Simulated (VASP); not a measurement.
Computed with PW91 GGA, VASP's PBE PAW potentials (set 64) (plane waves; VASP).

A VASP calculation is set up with these files.

**KPOINTS**
```
K-points
0
gamma
 10 10 8
0 0 0
```

INCAR:
```
SYSTEM = HfB2
PREC = Accurate
ENCUT = 520
EDIFF = 1E-6
NELM = 100
ALGO = Normal
LREAL = .FALSE.
LASPH = .TRUE.
ISMEAR = 1
SIGMA = 0.1
GGA = 91
LMAXMIX = 6
LWAVE = .FALSE.
LCHARG = .FALSE.
IBRION = 2
ISIF = 3
NSW = 60
EDIFFG = -0.02
```

File POSCAR:
```
HfB2
1
    1.5731785624    -2.7248254329    -0.0000000000
    1.5731785624     2.7248254329     0.0000000000
   -0.0000000000     0.0000000000     3.4910180402
Hf B
1 2
Direct
  0.0000000000   0.0000000000   1.0000000000
  0.3333330000   0.6666670000   0.5000000000
  0.6666670000   0.3333330000   0.5000000000
```

POTCAR, in this order: Hf_pv B (PBE.64 set). Program: vasp_std.

Output of the run:

**OSZICAR**
```
       N       E                     dE             d eps       ncg     rms          rms(c)
DAV:   1     0.288701663070E+02    0.28870E+02   -0.84117E+03  1680   0.126E+03
DAV:   2    -0.269275949417E+02   -0.55798E+02   -0.52232E+02  2032   0.238E+02
DAV:   3    -0.287114415805E+02   -0.17838E+01   -0.17521E+01  2220   0.328E+01
DAV:   4    -0.287276934389E+02   -0.16252E-01   -0.16231E-01  2072   0.329E+00
DAV:   5    -0.287278858407E+02   -0.19240E-03   -0.19229E-03  2188   0.282E-01    0.510E+01
DAV:   6    -0.263830087087E+02    0.23449E+01   -0.54991E+00  2000   0.154E+01    0.375E+01
DAV:   7    -0.263359491852E+02    0.47060E-01   -0.16018E+00  2092   0.878E+00    0.124E+01
DAV:   8    -0.262787982947E+02    0.57151E-01   -0.42041E-01  1976   0.456E+00    0.188E+00
DAV:   9    -0.262744272247E+02    0.43711E-02   -0.30272E-02  1988   0.135E+00    0.270E-01
DAV:  10    -0.262743830044E+02    0.44220E-04   -0.78564E-04  2044   0.249E-01    0.343E-01
DAV:  11    -0.262743805867E+02    0.24177E-05   -0.96523E-05  2040   0.793E-02    0.163E-01
DAV:  12    -0.262743780947E+02    0.24920E-05   -0.11064E-05  2068   0.287E-02    0.292E-02
DAV:  13    -0.262743778684E+02    0.22627E-06   -0.39507E-07  1192   0.637E-03
   1 F= -.26274378E+02 E0= -.26274207E+02  d E =-.262744E+02
       N       E                     dE             d eps       ncg     rms          rms(c)
DAV:   1    -0.262750833338E+02   -0.70524E-03   -0.35302E-02  1800   0.164E+00    0.189E-01
DAV:   2    -0.262748011060E+02    0.28223E-03   -0.48741E-04  2100   0.197E-01    0.828E-02
DAV:   3    -0.262746871672E+02    0.11394E-03   -0.12443E-04  2044   0.890E-02    0.274E-02
DAV:   4    -0.262746793636E+02    0.78036E-05   -0.13784E-05  2216   0.296E-02    0.194E-02
DAV:   5    -0.262746792073E+02    0.15629E-06   -0.73224E-07  1140   0.735E-03
   2 F= -.26274679E+02 E0= -.26274514E+02  d E =-.301339E-03
```

**OUTCAR**
```
------------------------ aborting loop because EDIFF is reached ----------------------------------------
  FORCE on cell =-STRESS in cart. coord.  units (eV):
  Direction    XX          YY          ZZ          XY          YZ          ZX
  --------------------------------------------------------------------------------------
  Total        0.0326003      0.0326003      0.0157423      0.0000000      0.0000000     -0.0000000
  in kB        1.7460838      1.7460841      0.8431617      0.0000000      0.0000000     -0.0000000
  external PRESSURE =       1.4451099 kB  Pullay stress =       0.0000000 kB
  volume of cell :       29.91
      direct lattice vectors                 reciprocal lattice vectors
     1.570809503 -2.720722101 -0.000000000     0.318307216 -0.183774741 -0.000000000
     1.570809503  2.720722101  0.000000000     0.318307216  0.183774741 -0.000000000
     0.000000000 -0.000000000  3.499689704    -0.000000000 -0.000000000  0.285739618
 POSITION                                       TOTAL-FORCE (eV/Angst)
 -----------------------------------------------------------------------------------
      3.14162     -0.00000      0.00000         0.000000     -0.000000      0.000000
      1.57081      0.90691      1.74984         0.000000     -0.000000      0.000000
      1.57081     -0.90691      1.74984        -0.000000      0.000000     -0.000000
 -----------------------------------------------------------------------------------
    total drift:                               -0.000000     -0.000000     -0.000000
  FREE ENERGIE OF THE ION-ELECTRON SYSTEM (eV)
  ---------------------------------------------------
  free  energy   TOTEN  =       -26.2746792073 eV

  energy  without entropy=      -26.2741833742  energy(sigma->0) =      -26.27451393

 reached required accuracy - stopping structural energy minimisation
```
(Selected blocks of OUTCAR.)

### CONTCAR
```
HfB2
   1.00000000000000
     1.5708095034366207   -2.7207221013546614   -0.0000000000000000
     1.5708095034366207    2.7207221013546614    0.0000000000000000
     0.0000000000000000   -0.0000000000000000    3.4996897035445054
  Hf              B
     1     2
Direct
     1.0000000000000000    1.0000000000000000    0.0000000000000000
     0.3333330000000032    0.6666669999999968    0.5000000000000000
     0.6666669999999968    0.3333330000000032    0.5000000000000000
```

File OUTCAR:
```
 val. band max:        7.4336047224   @ k =   0.2000   0.2000   0.1250

 cond. band min:       7.6873289093   @ k =   0.0000   0.0000   0.2500


 Fermi energy:         7.4554772647

 k-point     1 :       0.0000    0.0000    0.0000
  band No.  band energies     occupation
      1     -22.9617      2.00000
      2     -22.4663      2.00000
      3     -22.4663      2.00000
      4      -6.0792      2.00000
      5       4.6051      2.00000
      6       4.7420      2.00000
      7       4.7421      2.00000
      8       4.7991      2.00000
      9      11.5628      0.00000
     10      11.5628      0.00000
     11      12.1396      0.00000
     12      12.1397      0.00000

 k-point     2 :       0.1000    0.0000    0.0000
  band No.  band energies     occupation
      1     -22.9491      2.00000
      2     -22.5437      2.00000
      3     -22.4834      2.00000
      4      -5.8651      2.00000
      5       4.1471      2.00000
      6       4.6181      2.00000
      7       4.7268      2.00000
      8       4.8219      2.00000
      9      10.8602      0.00000
     10      11.4153      0.00000
     11      11.4241      0.00000
     12      11.8105      0.00000

 k-point     3 :       0.2000    0.0000    0.0000
  band No.  band energies     occupation
      1     -22.9160      2.00000
      2     -22.7414      2.00000
      3     -22.5281      2.00000
      4      -5.2551      2.00000
      5       2.8214      2.00000
      6       4.2157      2.00000
      7       4.6358      2.00000
      8       5.2637      2.00000
      9       9.7510      0.00000
     10      11.0594      0.00000
     11      11.2753      0.00000
     12      11.7365      0.00000

 k-point     4 :       0.3000    0.0000    0.0000
  band No.  band energies     occupation
      1     -22.9761      2.00000
      2     -22.8747      2.00000
      3     -22.5827      2.00000
      4      -4.3252      2.00000
      5       1.2907      2.00000
      6       3.8170      2.00000
...
```

Unless said otherwise, spin-orbit coupling is left out, though it shifts the bands of the heavy elements here.

The compound is HfB2 in the AlB2 type structure. It is a metal: the band maximum and minimum printed in OUTCAR are taken from the mesh points alone and don't mark a gap. This run relaxes it. Symmetry was kept, so distortions that lower it aren't found. The start is the result of an earlier pass.
